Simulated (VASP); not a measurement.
# Hf2Pd2Se2Br2O3 (Cm) in VASP: single point with RPBE

Aim: the single point of Hf2Pd2Se2Br2O3 with RPBE.

Program: VASP 6.6.1. These are calculated values, not measurements. Logs are shortened: lines on timing, memory, paths and dates and some standing lists are left out, and cuts for length are marked.

### 1 The cell of the first run

It takes space group Cm (No. 8, monoclinic). The conventional cell has a = 15.454 Å, b = 3.449 Å, c = 13.946 Å, α = 90.00°, β = 109.66°, γ = 90.00°. Hf (site symmetry m) has 3 O at 1.98 to 2.14 Å within 2.6 Å. Hf (site symmetry m) has 3 O at 1.87 to 2.10 Å within 2.5 Å. Within 3.0 Å of Pd (site symmetry m) lie 2 O at 2.29 Å and 2 Se at 2.42 Å. Pd (site symmetry m) has 4 Se at 2.42 to 2.65 Å and 3 Pd at 3.32 to 3.45 Å within 3.5 Å. Within 3.2 Å of Se (site symmetry m) lie 2 Pd at 2.42 Å and 1 Hf at 2.79 Å. Se (site symmetry m) has 4 Pd at 2.42 to 2.65 Å and 1 O at 3.16 Å within 3.2 Å. Within 3.7 Å of Br (site symmetry m) lie 3 Hf at 2.84 to 3.11 Å and 3 O at 3.23 to 3.25 Å and 2 Br at 3.45 Å and 2 Se at 3.54 Å. Within 3.7 Å of Br (site symmetry m) lie 2 Hf at 2.75 Å and 3 O at 3.18 to 3.64 Å and 2 Br at 3.45 Å and 1 Pd at 3.55 Å.

### 2 Single point, RPBE

The input, INCAR:

```
PREC = Accurate ; ENCUT = 520
EDIFF = 1E-6 ; ISMEAR = -1
SIGMA = 0.05 ; LREAL = False
LASPH = True ; NELM = 60
ALGO = Normal ; ISIF = 2
LWAVE = False ; LCHARG = True
GGA = RP ; LELF = True
LVHAR = True ; NBANDS = 53
```

The input, KPOINTS:

```
regular mesh
0
Gamma
  6 6 2
```

The input, POSCAR:

```
Hf2Pd2Se2Br2O3
1.0
    7.7243215151     -1.7245983769     -0.1996016066
    7.7243215151      1.7245983769     -0.1996016066
   -4.3512133192      0.0000000000     13.2501428343
Hf Pd Se Br O
2 2 2 2 3
Direct
    0.0547675903      0.0547675903      0.9418967866
    0.3937869148      0.3937869148      0.7222658992
    0.8214889605      0.8214889605      0.4890806365
    0.6798636407      0.6798636407      0.2498407866
    0.0794462365      0.0794462365      0.1495825229
    0.2137576774      0.2137576774      0.4024105717
    0.4114482616      0.4114482616      0.9509859217
    0.7510336235      0.7510336235      0.7063438050
    0.3986038052      0.3986038052      0.5903102490
    0.6147317858      0.6147317858      0.9339541450
    0.9693815037      0.9693815037      0.7847486758
```

Potentials or basis: VASP PAW PBE potentials, release 64 (Hf_pv, Pd, Se, Br, O).

Launch:

```
> cat potpaw_PBE.64/Hf_pv/POTCAR potpaw_PBE.64/Pd/POTCAR potpaw_PBE.64/Se/POTCAR potpaw_PBE.64/Br/POTCAR potpaw_PBE.64/O/POTCAR > POTCAR
> mpirun -np 1 vasp_std > vasp.out
```

OUTCAR:

```text
PREC = Accurate
   ENCUT = 520
   EDIFF = 1E-6
   ISMEAR = -1
   LREAL = False
   LASPH = True
   NELM = 60
   ISIF = 2
   GGA = RP

 ion  position               nearest neighbor table
   1  0.055  0.055  0.942-  10 1.98  10 1.98  11 2.14   5 2.79   7 2.84   7 2.84   2 3.66   2 3.66

   2  0.394  0.394  0.722-   9 1.87  11 2.10  11 2.10   8 2.75   8 2.75   7 3.11   3 3.51   3 3.51
                             1 3.66   1 3.66
   3  0.821  0.821  0.489-   9 2.29   9 2.29   6 2.42   6 2.42   4 3.32   2 3.51   2 3.51
   4  0.680  0.680  0.250-   5 2.42   5 2.42   6 2.65   6 2.65   3 3.32
   5  0.079  0.079  0.150-   4 2.42   4 2.42   1 2.79
   6  0.214  0.214  0.402-   3 2.42   3 2.42   4 2.65   4 2.65
   7  0.411  0.411  0.951-   1 2.84   1 2.84   2 3.11
   8  0.751  0.751  0.706-   2 2.75   2 2.75
   9  0.399  0.399  0.590-   2 1.87   3 2.29   3 2.29
  10  0.615  0.615  0.934-   1 1.98   1 1.98
  11  0.969  0.969  0.785-   2 2.10   2 2.10   1 2.14

  LATTYP: Found a base centered monoclinic cell.
 ALAT       =    15.4538000078
 B/A-ratio  =     0.2231940851
 C/A-ratio  =     0.9024513130
 COS(beta)  =    -0.3364361046

  Lattice vectors:

 A1 = (   7.7243215151,  -1.7245983769,  -0.1996016066)
 A2 = (   7.7243215151,   1.7245983769,  -0.1996016066)
 A3 = (  -4.3512133192,   0.0000000000,  13.2501428343)

Analysis of symmetry for initial positions (statically):
=====================================================================
 Subroutine PRICEL returns:
 Original cell was already a primitive cell.

 Routine SETGRP: Setting up the symmetry group for a
 base centered monoclinic supercell.

 Subroutine GETGRP returns: Found  2 space group operations
 (whereof  2 operations were pure point group operations)
 out of a pool of  4 trial point group operations.

The static configuration has the point symmetry C_1h.

Analysis of symmetry for dynamics (positions and initial velocities):
=====================================================================
 Subroutine PRICEL returns:
 Original cell was already a primitive cell.

 Routine SETGRP: Setting up the symmetry group for a
 base centered monoclinic supercell.

 Subroutine GETGRP returns: Found  2 space group operations
 (whereof  2 operations were pure point group operations)
 out of a pool of  4 trial point group operations.

The dynamic configuration has the point symmetry C_1h.

 Subroutine INISYM returns: Found  2 space group operations
 (whereof  2 operations are pure point group operations),
 and found     1 'primitive' translations

[... 123 lines left out ...]
   NELECT =      84.0000    total number of electrons
   NUPDOWN=      -1.0000    fix difference up-down
   EMIN   =  10.00;   EMAX   =-10.00  energy-range for DOS
   EFERMI =   0.00;   METHOD = LEGACY
   ISMEAR =    -1;   SIGMA  =   0.05  broadening in eV -4-tet -1-fermi 0-gaus
   EFERMI_NEDOS =   21; number of points for ismear=-14 and -15
   IALGO  =     38    algorithm
   IMIX   =      4    mixing-type and parameters
     AMIX     =   0.40;   BMIX     =  1.00
     AMIX_MAG =   1.60;   BMIX_MAG =  1.00
  volume/ion in A,a.u.               =      31.82       214.73
  Fermi-wavevector in a.u.,A,eV,Ry     =   1.017346  1.922505 14.081932  1.034993
  Thomas-Fermi vector in A             =   2.150742
   LORBIT       =      0    0 simple, 1 ext, 2 COOP (PROOUT), +10 PAW based schemes
   GGA     = RP    functional components
   LHFCALC =     F    Hartree Fock is set to
   AEXX    =    0.0000 exact exchange contribution
   IVDW    =     0    specifies the selected vdW correction
   LEPSILON=     F    determine dielectric tensor
   LRPA    =     F    only Hartree local field effects (RPA)
 non-spin polarized calculation
  energy-cutoff  :      520.00
  volume of cell :      350.02
 maximum number of plane-waves:      9490
   NGX = 29   NGY = 29   NGZ = 51

 number of electron      84.0000003 magnetization

 Free energy of the ion-electron system (eV)
  ---------------------------------------------------
  ext. energy  EPLUGINS =         0.00000000
  ---------------------------------------------------
  free energy    TOTEN  =       -69.03921175 eV

  energy without entropy =      -69.03881805  energy(sigma->0) =      -69.03901490

 E-fermi :   0.5945     XC(G=0):  -6.9995

 val. band max:        0.2317962174   @ k =   0.5000   0.3333   0.5000
 cond. band min:       0.9318146399   @ k =   0.1667  -0.0000   0.5000
 fundamental gap:      0.7000184226
 Fermi energy:         0.5944561974

 k-point     1 :       0.0000    0.0000    0.0000
  band No.  band energies     occupation
      1     -31.4823      2.00000
      2     -31.4063      2.00000
      3     -31.3072      2.00000
      4     -31.2803      2.00000
      5     -31.1981      2.00000
      6     -31.1453      2.00000
[... 1333 lines left out ...]
     52       4.5865      0.00000
     53       5.0573      0.00000

 [... further k-points ...]

------------------------ aborting loop because EDIFF is reached ----------------------------------------

  FORCE on cell =-STRESS in cart. coord.  units (eV):
  Direction    XX          YY          ZZ          XY          YZ          ZX
  --------------------------------------------------------------------------------------
  -------------------------------------------------------------------------------------
  Total       -0.5802049     -0.9990977     -0.7158989      0.0000000      0.0000000     -0.0881719
  in kB       -2.6557929     -4.5732057     -3.2769098      0.0000000      0.0000000     -0.4035925
  external PRESSURE =      -3.5019695 kB  Pullay stress =       0.0000000 kB

 VOLUME and BASIS-vectors are now :
 -----------------------------------------------------------------------------
  energy-cutoff  :      520.00
  volume of cell :      350.02
      direct lattice vectors                 reciprocal lattice vectors
     7.724321515 -1.724598377 -0.199601607     0.065284597 -0.289922574  0.021438804
     7.724321515  1.724598377 -0.199601607     0.065284597  0.289922574  0.021438804
    -4.351213319  0.000000000 13.250142834     0.001966909  0.000000000  0.076116798

 POSITION                                       TOTAL-FORCE (eV/Angst)
 -----------------------------------------------------------------------------------
     -3.25231      0.00000     12.45840         0.051684      0.000000     -0.111055
      2.94074      0.00000      9.41293         0.093530      0.000000     -0.006232
     10.56280      0.00000      6.15245         0.023748      0.000000      0.018374
      9.41586      0.00000      3.03902         0.017624      0.000000      0.006416
      0.57647      0.00000      1.95027        -0.006379      0.000000     -0.032367
      1.55129      0.00000      5.24666        -0.018633      0.000000     -0.007160
      2.21837      0.00000     12.43645         0.057500      0.000000     -0.022827
      8.52900      0.00000      9.05934         0.059370      0.000000      0.003458
      3.58932      0.00000      7.66257        -0.057867      0.000000      0.100288
      5.43294      0.00000     12.12962        -0.146282      0.000000      0.023313
     11.56102      0.00000     10.01105        -0.074294      0.000000      0.027793
 -----------------------------------------------------------------------------------
    total drift:                               -0.000875      0.000000     -0.001129

  FREE ENERGIE OF THE ION-ELECTRON SYSTEM (eV)
  ---------------------------------------------------
  free  energy   TOTEN  =       -69.0392117539 eV

  energy  without entropy=      -69.0388180456  energy(sigma->0) =      -69.03901490
```

OSZICAR:

```text
N       E                     dE             d eps       ncg     rms          rms(c)
DAV:   1     0.610738605575E+03    0.61074E+03   -0.39116E+04  2868   0.137E+03
DAV:   2    -0.149100124517E+02   -0.62565E+03   -0.60366E+03  3362   0.312E+02
DAV:   3    -0.774358866913E+02   -0.62526E+02   -0.61827E+02  3248   0.938E+01
[... 11 lines left out ...]
DAV:  15    -0.690392708516E+02    0.72237E-04   -0.10303E-04  3512   0.503E-02    0.535E-02
DAV:  16    -0.690392286711E+02    0.42181E-04   -0.47113E-05  3593   0.282E-02    0.319E-02
DAV:  17    -0.690392180670E+02    0.10604E-04   -0.52630E-06  3048   0.117E-02    0.118E-02
DAV:  18    -0.690392123232E+02    0.57439E-05   -0.45276E-06  2861   0.906E-03    0.272E-03
DAV:  19    -0.690392117539E+02    0.56926E-06   -0.10683E-06  2192   0.485E-03
   1 F= -.69039212E+02 E0= -.69039015E+02  d E =-.393708E-03
```

stdout:

```text
POSCAR found type information on POSCAR HfPdSeBrO
 POSCAR found :  5 types and      11 ions
 scaLAPACK will be used
 -----------------------------------------------------------------------------
|                                                                             |
|                                                                             |
|     You enforced a specific xc type in the INCAR file but a different       |
|     I HOPE YOU KNOW WHAT YOU ARE DOING!                                     |
|                                                                             |
 -----------------------------------------------------------------------------

 LDA part: xc-table for (Slater+PW92), standard interpolation
 POSCAR, INCAR and KPOINTS ok, starting setup
 FFT: planning ... GRIDC
 FFT: planning ... GRID_SOFT
 FFT: planning ... GRID
 WAVECAR not read
 entering main loop
```

Run time: 39 min. Hardware: 1 thread of Intel Xeon 8259CL, shared host; peak memory 1.1 GiB.

What came out:

```yaml
Free_energy: -69.0392 eV
Pressure: -0.4 GPa
Largest_force: 0.148 eV/Å
Band_gap_on_the_k_mesh: 0.70 eV
```

Forces on the atoms (eV/Å):
```
Hf   0.052  0.000 -0.111
Hf   0.094  0.000 -0.006
Pd   0.024  0.000  0.018
Pd   0.018  0.000  0.006
Se  -0.006  0.000 -0.032
Se  -0.019  0.000 -0.007
Br   0.058  0.000 -0.023
Br   0.059  0.000  0.003
O   -0.058  0.000  0.100
O   -0.146  0.000  0.023
O   -0.074  0.000  0.028
```

Stress tensor (GPa, compression positive):
```
-0.27  0.00 -0.04
 0.00 -0.46  0.00
-0.04  0.00 -0.33
```

Caveat: semilocal functionals underestimate gaps, and a narrow one can read as zero; the PAW data sets were made with another functional, which shifts forces and pressure a little; spin-orbit coupling is left out, which moves the levels of the heavy elements. A k mesh can miss the band edges.
